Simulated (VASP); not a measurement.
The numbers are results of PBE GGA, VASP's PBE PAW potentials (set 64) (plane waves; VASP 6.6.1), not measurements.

A VASP calculation is set up with these files.

**INCAR**
```
SYSTEM = Rb
PREC = Normal; ENCUT = 400; LREAL = .FALSE.
LASPH = .TRUE.
EDIFF = 1E-5; NELM = 100; NELMIN = 4
ALGO = Fast; LMAXMIX = 4
ISMEAR = 1; SIGMA = 0.1
GGA = PE
IBRION = 2; NSW = 20; ISIF = 2
EDIFFG = -0.03
LWAVE = .FALSE.; LCHARG = .FALSE.
```

### POSCAR
```
Rb
1.0
 -2.8361931751   2.8361931751   2.8361931751
  2.8361931751  -2.8361931751   2.8361931751
  2.8361931751   2.8361931751  -2.8361931751
Rb
1
direct
  0.0000000000   0.0000000000   0.0000000000
```

### KPOINTS
```
Automatic mesh
0
Gamma
10 10 10
0 0 0
```

POTCAR, in this order: Rb_sv (PBE.64 set). Program: vasp_std.

The run wrote:

OSZICAR:
```
       N       E                     dE             d eps       ncg     rms          rms(c)
DAV:   1     0.408326776332E+02    0.40833E+02   -0.29564E+03   760   0.662E+02
DAV:   2     0.974411086494E+00   -0.39858E+02   -0.39290E+02   848   0.131E+02
DAV:   3    -0.896099715802E+00   -0.18705E+01   -0.18699E+01  1072   0.329E+01
DAV:   4    -0.930925915319E+00   -0.34826E-01   -0.34741E-01  1176   0.370E+00
DAV:   5    -0.931133188943E+00   -0.20727E-03   -0.20725E-03  1176   0.213E-01    0.117E+00
RMM:   6    -0.931769189795E+00   -0.63600E-03   -0.13392E-03   754   0.271E-01    0.714E-01
RMM:   7    -0.932699213599E+00   -0.93002E-03   -0.34400E-03   752   0.424E-01    0.468E-02
RMM:   8    -0.932810083213E+00   -0.11087E-03   -0.17096E-04   772   0.977E-02    0.665E-03
RMM:   9    -0.932811894560E+00   -0.18113E-05   -0.28496E-05   609   0.340E-02
   1 F= -.93281189E+00 E0= -.93254875E+00  d E =-.932812E+00
```

File OUTCAR:
```
------------------------ aborting loop because EDIFF is reached ----------------------------------------
  FORCE on cell =-STRESS in cart. coord.  units (eV):
  Direction    XX          YY          ZZ          XY          YZ          ZX
  --------------------------------------------------------------------------------------
  Total       -0.0129114     -0.0129114     -0.0129114     -0.0000000      0.0000000     -0.0000000
  in kB       -0.2266809     -0.2266809     -0.2266809     -0.0000000      0.0000000     -0.0000000
  external PRESSURE =      -0.2266809 kB  Pullay stress =       0.0000000 kB
  volume of cell :       91.26
      direct lattice vectors                 reciprocal lattice vectors
    -2.836193175  2.836193175  2.836193175     0.000000000  0.176292646  0.176292646
     2.836193175 -2.836193175  2.836193175     0.176292646  0.000000000  0.176292646
     2.836193175  2.836193175 -2.836193175     0.176292646  0.176292646  0.000000000
 POSITION                                       TOTAL-FORCE (eV/Angst)
 -----------------------------------------------------------------------------------
      0.00000      0.00000      0.00000         0.000000      0.000000     -0.000000
 -----------------------------------------------------------------------------------
    total drift:                                0.000000     -0.000000      0.000000
  FREE ENERGIE OF THE ION-ELECTRON SYSTEM (eV)
  ---------------------------------------------------
  free  energy   TOTEN  =        -0.9328118946 eV

  energy  without entropy=       -0.9320224514  energy(sigma->0) =       -0.93254875

 reached required accuracy - stopping structural energy minimisation
```
(Selected blocks of OUTCAR.)

### OUTCAR
```
 val. band max:        0.0062197490   @ k =  -0.3000   0.4000   0.2000

 cond. band min:       0.0885763192   @ k =  -0.4000   0.4000   0.2000


 Fermi energy:         0.0121472769

 k-point     1 :       0.0000    0.0000    0.0000
  band No.  band energies     occupation
      1     -28.8971      2.00000
      2     -12.9398      2.00000
      3     -12.9398      2.00000
      4     -12.9398      2.00000
      5      -1.9620      2.00000
      6       3.6822      0.00000
      7       3.6822      0.00000
      8       3.6825      0.00000

 k-point     2 :       0.1000    0.0000    0.0000
  band No.  band energies     occupation
      1     -28.8967      2.00000
      2     -12.9491      2.00000
      3     -12.9429      2.00000
      4     -12.9398      2.00000
      5      -1.8443      2.00000
      6       3.4904      0.00000
      7       3.5202      0.00000
      8       3.7904      0.00000

 k-point     3 :       0.2000    0.0000    0.0000
  band No.  band energies     occupation
      1     -28.8957      2.00000
      2     -12.9731      2.00000
      3     -12.9508      2.00000
      4     -12.9398      2.00000
      5      -1.5018      2.00000
      6       2.8494      0.00000
      7       3.1862      0.00000
      8       4.1170      0.00000

 k-point     4 :       0.3000    0.0000    0.0000
  band No.  band energies     occupation
      1     -28.8944      2.00000
      2     -13.0023      2.00000
      3     -12.9606      2.00000
      4     -12.9398      2.00000
      5      -0.9666      2.00000
      6       2.0880      0.00000
      7       2.8718      0.00000
      8       4.4840      0.00000

 k-point     5 :       0.4000    0.0000    0.0000
  band No.  band energies     occupation
      1     -28.8934      2.00000
      2     -13.0256      2.00000
      3     -12.9685      2.00000
      4     -12.9398      2.00000
      5      -0.2989      2.00010
      6       1.3407     -0.00000
      7       2.6629      0.00000
...
```

The crystal is Rb in the bcc structure. It was relaxed first. It is a metal: the spacing between the printed "val. band max" and "cond. band min" comes from the finite k-mesh and is not a band gap.
